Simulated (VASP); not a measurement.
All values below come from PBE GGA, VASP's PBE PAW potentials (set 64) (plane waves; VASP 6.6.1).

The input files of a VASP run:

File KPOINTS:
```
Automatic mesh
0
Gamma
14 14 8
0 0 0
```

POSCAR:
```
Tc
8.6941860
  0.1586161143  -0.2687670818   0.0000000000
  0.1586161143   0.2687670818   0.0000000000
  0.0000000000   0.0000000000   0.5000000000
Tc
2
Cartesian
  0.1586161143   0.0895892065   0.1250000000
  0.1618004914  -0.0895892065   0.3750000000
```

**INCAR**
```
ALGO = Normal
EDIFF = 1E-6
ENCUT = 400
GGA = PE
ISIF = 2
ISMEAR = 1
LASPH = .TRUE.
LCHARG = .FALSE.
LMAXMIX = 4
LREAL = .FALSE.
LWAVE = .FALSE.
NELM = 100
PREC = Accurate
SIGMA = 0.1
SYSTEM = Tc
```

POTCAR, in this order: Tc_pv (PBE.64 set). Program: vasp_std.

Output

**OUTCAR**
```
 ion  position               nearest neighbor table
   1  0.333  0.667  0.250-   2 2.67   2 2.67   2 2.68   2 2.68   2 2.70   2 2.70
   2  0.677  0.343  0.750-   1 2.67   1 2.67   1 2.68   1 2.68   1 2.70   1 2.70
  LATTYP: Found a base centered orthorhombic cell.
 ALAT       =     2.7580760000
 B/A-ratio  =     1.6944500442
 C/A-ratio  =     1.5761324198
 Subroutine PRICEL returns:
 Original cell was already a primitive cell.
 Subroutine GETGRP returns: Found  4 space group operations
The static configuration has the point symmetry C_1 .
 The point group associated with its full space group is C_2h.
The dynamic configuration has the point symmetry C_1 .
 Subroutine INISYM returns: Found  4 space group operations
 Subroutine IBZKPT returns following result:
 Found    500 irreducible k-points:

 Following reciprocal coordinates:
            Coordinates               Weight
  0.000000  0.000000  0.000000      1.000000
  0.071429 -0.000000  0.000000      2.000000
 -0.000000  0.071429  0.000000      2.000000
  0.142857  0.000000  0.000000      2.000000
  0.000000  0.142857  0.000000      2.000000
  0.214286  0.000000  0.000000      2.000000
  0.000000  0.214286  0.000000      2.000000
  0.285714 -0.000000  0.000000      2.000000
 -0.000000  0.285714  0.000000      2.000000
  0.357143  0.000000  0.000000      2.000000
  0.000000  0.357143  0.000000      2.000000
  0.428571  0.000000  0.000000      2.000000
  0.000000  0.428571  0.000000      2.000000
  0.500000 -0.000000  0.000000      1.000000
 -0.000000  0.500000  0.000000      1.000000
  0.071429  0.071429  0.000000      2.000000
  0.142857  0.071429  0.000000      2.000000
  0.071429  0.142857  0.000000      2.000000
  0.214286  0.071429  0.000000      2.000000
  0.071429  0.214286  0.000000      2.000000
  0.285714  0.071429  0.000000      2.000000
...
```

File OSZICAR:
```
       N       E                     dE             d eps       ncg     rms          rms(c)
DAV:   1     0.274668972141E+03    0.27467E+03   -0.14735E+04 17344   0.132E+03
DAV:   2    -0.153697895644E+02   -0.29004E+03   -0.28712E+03 19071   0.415E+02
DAV:   3    -0.220305461510E+02   -0.66608E+01   -0.64974E+01 20073   0.739E+01
DAV:   4    -0.220878527356E+02   -0.57307E-01   -0.56719E-01 18814   0.676E+00
DAV:   5    -0.220883973344E+02   -0.54460E-03   -0.54451E-03 18858   0.611E-01    0.245E+01
DAV:   6    -0.208367128153E+02    0.12517E+01   -0.29671E+00 18038   0.172E+01    0.791E+00
DAV:   7    -0.206810394712E+02    0.15567E+00   -0.59159E-01 19362   0.698E+00    0.942E-01
DAV:   8    -0.206711499218E+02    0.98895E-02   -0.11355E-02 17521   0.117E+00    0.195E-01
DAV:   9    -0.206712331315E+02   -0.83210E-04   -0.30446E-04 20092   0.147E-01    0.197E-02
DAV:  10    -0.206712294012E+02    0.37303E-05   -0.10745E-05 17743   0.296E-02    0.826E-03
DAV:  11    -0.206712288225E+02    0.57873E-06   -0.54450E-07  8903   0.832E-03
   1 F= -.20671229E+02 E0= -.20671212E+02  d E =-.510621E-04
```

**OUTCAR**
```
------------------------ aborting loop because EDIFF is reached ----------------------------------------
  FORCE on cell =-STRESS in cart. coord.  units (eV):
  Direction    XX          YY          ZZ          XY          YZ          ZX
  --------------------------------------------------------------------------------------
  Total        0.6959996      1.8434544      1.5719805     -0.1559888      0.0000000      0.0000000
  in kB       39.8024128    105.4223785     89.8974911     -8.9205929      0.0000000      0.0000000
  external PRESSURE =      78.3740941 kB  Pullay stress =       0.0000000 kB
  volume of cell :       28.02
      direct lattice vectors                 reciprocal lattice vectors
     1.379038000 -2.336711000  0.000000000     0.362571590 -0.213975969  0.000000000
     1.379038000  2.336711000  0.000000000     0.362571590  0.213975969  0.000000000
     0.000000000  0.000000000  4.347093000     0.000000000  0.000000000  0.230038787
 POSITION                                       TOTAL-FORCE (eV/Angst)
 -----------------------------------------------------------------------------------
      1.37904      0.77891      1.08677         0.072012      0.105570     -0.000000
      1.40672     -0.77891      3.26032        -0.072012     -0.105570      0.000000
 -----------------------------------------------------------------------------------
    total drift:                               -0.000043      0.000002      0.000000
  FREE ENERGIE OF THE ION-ELECTRON SYSTEM (eV)
  ---------------------------------------------------
  free  energy   TOTEN  =       -20.6712288225 eV

  energy  without entropy=      -20.6711777603  energy(sigma->0) =      -20.67121180
```
(Selected blocks of OUTCAR.)

The compound is Tc in the hcp structure. The cell was not relaxed at this level, atoms are displaced from their ideal sites.
